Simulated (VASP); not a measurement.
# Cd4HgP6I2 (a cell with a defect) in VASP: single point with PBE

Aim: the single point of Cd4HgP6I2 (a cell with a defect) with PBE.

All numbers are computed with VASP 6.6.1; they aren't measurements. Logs are shortened: lines on timing, memory, paths and dates and some standing lists are left out, and cuts for length are marked.

## Step 1: Starting point

The cell holds a defect, 13 atoms: a = 6.341 Å, b = 6.298 Å, c = 7.560 Å, α = 83.69°, β = 83.40°, γ = 96.71°.

The cell was built by a generator and needn't be a form met in nature.

## Step 2: Single point, PBE

Input file INCAR:

```
PREC = Accurate
ENCUT = 520
EDIFF = 1E-6
ISMEAR = -1
SIGMA = 0.1
LREAL = F
LASPH = T
NELM = 100
ALGO = Fast
ISIF = 2
LWAVE = F
LCHARG = F
GGA = PE
NBANDS = 64
```

Input file KPOINTS:

```
Automatic mesh
0
Gamma
  3 3 3
```

Input file POSCAR:

```
Cd4HgP6I2
1.0
    4.2157260000      4.7370680000      0.0002930000
    4.1827830000     -4.7079760000      0.0131160000
    1.2913760000      0.0146900000     -7.4492170000
Cd P I Hg
4 6 2 1
Direct
    0.1389170000      0.8669090000      0.9974190000
    0.8542020000      0.1402250000      0.4987210000
    0.6479590000      0.3572850000      0.9357390000
    0.3556390000      0.6393910000      0.4336490000
    0.1865650000      0.0995720000      0.6726570000
    0.1161590000      0.1944230000      0.1692100000
    0.0343020000      0.4519060000      0.9559000000
    0.4441520000      0.0311230000      0.4591140000
    0.4252290000      0.3495030000      0.2391720000
    0.3444300000      0.4329390000      0.7386780000
    0.5984880000      0.8596190000      0.9401160000
    0.8646550000      0.6112590000      0.4463580000
    0.8151570000      0.3545580000      0.2157220000
```

Potentials or basis: VASP PAW PBE potentials, release 64 (Cd, P, I, Hg).

Run with:

```sh
> cat potpaw_PBE.64/Cd/POTCAR potpaw_PBE.64/P/POTCAR potpaw_PBE.64/I/POTCAR potpaw_PBE.64/Hg/POTCAR > POTCAR
> mpirun -np 1 vasp_std > vasp.out
```

OUTCAR:

```text
PREC = Accurate
   ENCUT = 520
   EDIFF = 1E-6
   ISMEAR = -1
   LREAL = F
   LASPH = T
   NELM = 100
   ISIF = 2
   GGA = PE

 ion  position               nearest neighbor table
   1  0.139  0.867  0.997-   6 2.56   7 2.68   5 2.68  11 2.90  11 3.50  13 3.72
   2  0.854  0.140  0.499-  13 2.45   5 2.63   8 2.67   6 2.79  12 2.94  12 3.40
   3  0.648  0.357  0.936-  13 2.47   7 2.48   9 2.54  10 2.62  11 3.11  11 3.22
   4  0.356  0.639  0.434-   8 2.50  10 2.51   9 2.51  12 3.09  12 3.27
   5  0.187  0.100  0.673-   8 2.27  10 2.35   2 2.63   1 2.68
   6  0.116  0.194  0.169-   9 2.23  13 2.27   7 2.31   1 2.56   2 2.79
   7  0.034  0.452  0.956-  13 2.25   6 2.31  10 2.44   3 2.48   1 2.68
   8  0.444  0.031  0.459-   5 2.27   9 2.48   4 2.50   2 2.67  13 3.18
   9  0.425  0.350  0.239-   6 2.23  13 2.45   8 2.48   4 2.51   3 2.54
  10  0.344  0.433  0.739-   5 2.35   7 2.44   4 2.51   3 2.62
  11  0.598  0.860  0.940-   1 2.90   3 3.11   3 3.22   1 3.50
  12  0.865  0.611  0.446-  13 2.53   2 2.94   4 3.09   4 3.27   2 3.40
  13  0.815  0.355  0.216-   7 2.25   6 2.27   2 2.45   9 2.45   3 2.47  12 2.53   8 3.18   1 3.72

  LATTYP: Found a triclinic cell.
 ALAT       =     6.3413057827
 B/A-ratio  =     1.4894582407
 C/A-ratio  =     1.1922366882
 COS(alpha) =     0.0038764558
 COS(beta)  =     0.1149606817
 COS(gamma) =     0.7493311865

  Lattice vectors:

 A1 = (  -4.2157260000,  -4.7370680000,  -0.0002930000)
 A2 = (  -0.0329430000,  -9.4450440000,   0.0128230000)
 A3 = (  -1.2913760000,  -0.0146900000,   7.4492170000)

Analysis of symmetry for initial positions (statically):
=====================================================================
 Subroutine PRICEL returns:
 Original cell was already a primitive cell.

 Routine SETGRP: Setting up the symmetry group for a
 triclinic supercell.

 Subroutine GETGRP returns: Found  1 space group operations
 (whereof  1 operations were pure point group operations)
 out of a pool of  2 trial point group operations.

The static configuration has the point symmetry C_1 .

Analysis of symmetry for dynamics (positions and initial velocities):
=====================================================================
 Subroutine PRICEL returns:
 Original cell was already a primitive cell.

 Routine SETGRP: Setting up the symmetry group for a
 triclinic supercell.

 Subroutine GETGRP returns: Found  1 space group operations
 (whereof  1 operations were pure point group operations)
 out of a pool of  2 trial point group operations.

The dynamic configuration has the point symmetry C_1 .

 Subroutine INISYM returns: Found  1 space group operations
 (whereof  1 operations are pure point group operations),
 and found     1 'primitive' translations

----------------------------------------------------------------------------------------

                                     Primitive cell

  volume of cell :     295.5296

  direct lattice vectors                    reciprocal lattice vectors
     4.215726000  4.737068000  0.000293000     0.118670164  0.105489939  0.020780365
     4.182783000 -4.707976000  0.013116000     0.119404133 -0.106264279  0.020490021
     1.291376000  0.014690000 -7.449217000     0.000214905 -0.000182953 -0.134205402

  length of vectors
     6.341305783  6.297688756  7.560337405     0.160132941  0.161149883  0.134205699

  position of ions in fractional coordinates (direct lattice)
     0.138917000  0.866909000  0.997419000
     0.854202000  0.140225000  0.498721000
     0.647959000  0.357285000  0.935739000
     0.355639000  0.639391000  0.433649000
     0.186565000  0.099572000  0.672657000
     0.116159000  0.194423000  0.169210000
     0.034302000  0.451906000  0.955900000
     0.444152000  0.031123000  0.459114000
     0.425229000  0.349503000  0.239172000
     0.344430000  0.432939000  0.738678000
     0.598488000  0.859619000  0.940116000
     0.864655000  0.611259000  0.446358000
     0.815157000  0.354558000  0.215722000

  ion indices of the primitive-cell ions
   primitive index   ion index
                 1           1
                 2           2
                 3           3
                 4           4
                 5           5
                 6           6
                 7           7
                 8           8
                 9           9
                10          10
                11          11
                12          12
                13          13

----------------------------------------------------------------------------------------

 KPOINTS: Automatic mesh

Automatic generation of k-mesh.
 Grid dimensions read from file:
 generate k-points for:    3    3    3

 Generating k-lattice:

  Cartesian coordinates                     Fractional coordinates (reciprocal lattice)
     0.039556721  0.035163313  0.006926788     0.333333333 -0.000000000  0.000000000
     0.039801378 -0.035421426  0.006830007    -0.000000000  0.333333333 -0.000000000
     0.000071635 -0.000060984 -0.044735134    -0.000000000  0.000000000  0.333333333

  Length of vectors
     0.053377647  0.053716628  0.044735233

  Shift w.r.t. Gamma in fractional coordinates (k-lattice)
     0.000000000  0.000000000  0.000000000

 Subroutine IBZKPT returns following result:
 ===========================================

 Found     14 irreducible k-points:

 Following reciprocal coordinates:
            Coordinates               Weight
  0.000000  0.000000  0.000000      1.000000
  0.333333 -0.000000  0.000000      2.000000
 -0.000000  0.333333  0.000000      2.000000
  0.333333  0.333333  0.000000      2.000000
 -0.333333  0.333333 -0.000000      2.000000
 -0.000000  0.000000  0.333333      2.000000
  0.333333 -0.000000  0.333333      2.000000
 -0.333333  0.000000  0.333333      2.000000
 -0.000000  0.333333  0.333333      2.000000
  0.333333  0.333333  0.333333      2.000000
 -0.333333  0.333333  0.333333      2.000000
  0.000000 -0.333333  0.333333      2.000000
  0.333333 -0.333333  0.333333      2.000000
 -0.333333 -0.333333  0.333333      2.000000
   k-points           NKPTS =     14   k-points in BZ     NKDIM =     14   number of bands    NBANDS=     64
   number of dos      NEDOS =    301   number of ions     NIONS =     13
   total plane-waves  NPLWV = 129024
   dimension x,y,z NGX =    48 NGY =   48 NGZ =   56
   dimension x,y,z NGXF=    96 NGYF=   96 NGZF=  112
   ions per type =               4   6   2   1
   NGX,Y,Z   is equivalent  to a cutoff of  12.58, 12.67, 12.31 a.u.
   NGXF,Y,Z  is equivalent  to a cutoff of  25.17, 25.34, 24.63 a.u.
 SYSTEM =  unknown system
   PREC   = accura    normal or accurate (medium, high low for compatibility)
   ISTART =      0    job   : 0-new  1-cont  2-samecut
   ICHARG =      2    charge: 1-file 2-atom 10-const
   ISPIN  =      1    spin polarized calculation?
   LNONCOLLINEAR =      F non collinear calculations
   LSORBIT =      F    spin-orbit coupling
   LASPH  =      T    aspherical Exc in radial PAW
   ENCUT  =  520.0 eV  38.22 Ry    6.18 a.u.  11.79 11.71 14.06*2*pi/ulx,y,z
   NELM   =    100;   NELMIN=  2; NELMDL= -5     # of ELM steps
   EDIFF  = 0.1E-05   stopping-criterion for ELM
   LREAL  =      F    real-space projection
   EDIFFG = 0.1E-04   stopping-criterion for IOM
   NSW    =      0    number of steps for IOM
   IBRION =     -1    ionic relax: 0-MD 1-quasi-New 2-CG
   NFREE  =      0    steps in history (QN), initial steepest desc. (CG)
   ISIF   =      2    stress and relaxation
   ISYM   =      2    0-nonsym 1-usesym 2-fastsym
   POTIM  = 0.5000    time-step for ionic-motion
   TEBEG  =    0.0;   TEEND  =   0.0 temperature during run
   PSTRESS=    0.0 pullay stress
   NELECT =     104.0000    total number of electrons
   NUPDOWN=      -1.0000    fix difference up-down
   EMIN   =  10.00;   EMAX   =-10.00  energy-range for DOS
   EFERMI =   0.00;   METHOD = LEGACY
   ISMEAR =    -1;   SIGMA  =   0.10  broadening in eV -4-tet -1-fermi 0-gaus
   EFERMI_NEDOS =   21; number of points for ismear=-14 and -15
   IALGO  =     68    algorithm
   IMIX   =      4    mixing-type and parameters
     AMIX     =   0.40;   BMIX     =  1.00
     AMIX_MAG =   1.60;   BMIX_MAG =  1.00
  volume/ion in A,a.u.               =      22.73       153.41
  Fermi-wavevector in a.u.,A,eV,Ry     =   1.155808  2.184160 18.175911  1.335892
  Thomas-Fermi vector in A             =   2.292433
   LORBIT       =      0    0 simple, 1 ext, 2 COOP (PROOUT), +10 PAW based schemes
   GGA     = PE    functional components
   LHFCALC =     F    Hartree Fock is set to
   AEXX    =    0.0000 exact exchange contribution
   IVDW    =     0    specifies the selected vdW correction
   LEPSILON=     F    determine dielectric tensor
   LRPA    =     F    only Hartree local field effects (RPA)
 non-spin polarized calculation
 RMM-DIIS sequential band-by-band and
  energy-cutoff  :      520.00
  volume of cell :      295.53
 maximum number of plane-waves:      7985
   NGX = 23   NGY = 23   NGZ = 29

 number of electron     104.0000004 magnetization

 Free energy of the ion-electron system (eV)
  ---------------------------------------------------
  ext. energy  EPLUGINS =         0.00000000
  ---------------------------------------------------
  free energy    TOTEN  =       -33.89646497 eV

  energy without entropy =      -33.77347718  energy(sigma->0) =      -33.83497108

 E-fermi :   5.4546     XC(G=0):  -9.9304

 val. band max:        5.4341890907   @ k =  -0.0000   0.3333   0.0000
 cond. band min:       5.4560704515   @ k =  -0.0000   0.0000   0.3333
 fundamental gap:      0.0218813608
 Fermi energy:         5.4546428100

 k-point     1 :       0.0000    0.0000    0.0000
  band No.  band energies     occupation
      1      -9.7925      2.00000
      2      -9.1425      2.00000
      3      -8.2139      2.00000
      4      -7.7474      2.00000
      5      -7.4648      2.00000
      6      -6.2105      2.00000
[... 927 lines left out ...]
     63       8.4252      0.00000
     64       8.9115      0.00000

------------------------ aborting loop because EDIFF is reached ----------------------------------------

  FORCE on cell =-STRESS in cart. coord.  units (eV):
  Direction    XX          YY          ZZ          XY          YZ          ZX
  --------------------------------------------------------------------------------------
  -------------------------------------------------------------------------------------
  Total       18.2771156     20.3719353     31.7058930      6.1298959      2.7920247      0.0064467
  in kB       99.0871427    110.4439507    171.8896140     33.2324792     15.1366196      0.0349500
  external PRESSURE =     127.1402358 kB  Pullay stress =       0.0000000 kB

 VOLUME and BASIS-vectors are now :
 -----------------------------------------------------------------------------
  energy-cutoff  :      520.00
  volume of cell :      295.53
      direct lattice vectors                 reciprocal lattice vectors
     4.215726000  4.737068000  0.000293000     0.118670164  0.105489939  0.020780365
     4.182783000 -4.707976000  0.013116000     0.119404133 -0.106264279  0.020490021
     1.291376000  0.014690000 -7.449217000     0.000214905 -0.000182953 -0.134205402

 POSITION                                       TOTAL-FORCE (eV/Angst)
 -----------------------------------------------------------------------------------
      5.49977     -3.40868     -7.41858        -0.398732      0.072240      0.385707
      4.83165      3.39356     -3.71299        -0.966167      2.223884     -3.528381
      5.43445      1.40108     -6.96565        -2.184183     -1.259387      3.781004
      4.73371     -1.31918     -3.22186        -0.025669     -0.378365      0.173583
      2.07165      0.42487     -5.00941         0.824275      0.018751      0.279739
      1.52144     -0.36260     -1.25790         0.711348      2.989647      0.960155
      3.26926     -1.95103     -7.11477         3.151637      2.177114      3.881171
      2.59549      1.96420     -3.41950         0.500536     -1.603712     -0.144042
      3.56341      0.37240     -1.77694        -2.058230     -0.558339     -0.954420
      4.21682     -0.39583     -5.49679        -1.404386      0.537234     -0.455524
      7.33270     -1.19818     -6.99168         0.588463      0.230128     -0.019739
      6.77833      1.22469     -3.31675         3.361666     -1.996892     -2.758019
      5.19810      2.19537     -1.60207        -2.100559     -2.452304     -1.601235
 -----------------------------------------------------------------------------------
    total drift:                               -0.000279     -0.000498     -0.000768

  FREE ENERGIE OF THE ION-ELECTRON SYSTEM (eV)
  ---------------------------------------------------
  free  energy   TOTEN  =       -33.8964649741 eV

  energy  without entropy=      -33.7734771818  energy(sigma->0) =      -33.83497108
```

It took 4.4 min on 1 thread of Intel Xeon Platinum 8488C (Sapphire Rapids), shared host; peak memory 0.47 GiB.

What came out:

```
Free energy            : -33.8965 eV
Pressure               : 12.7 GPa
Largest force          : 5.453 eV/Å
Band gap on the k mesh : none (metal or under the smearing width)
```

Forces on the atoms (eV/Å):
```
Cd  -0.399  0.072  0.386
Cd  -0.966  2.224 -3.528
Cd  -2.184 -1.259  3.781
Cd  -0.026 -0.378  0.174
P    0.824  0.019  0.280
P    0.711  2.990  0.960
P    3.152  2.177  3.881
P    0.501 -1.604 -0.144
P   -2.058 -0.558 -0.954
P   -1.404  0.537 -0.456
I    0.588  0.230 -0.020
I    3.362 -1.997 -2.758
Hg  -2.101 -2.452 -1.601
```

Stress tensor (GPa, compression positive):
```
 9.91  3.32  0.00
 3.32 11.04  1.51
 0.00  1.51 17.19
```
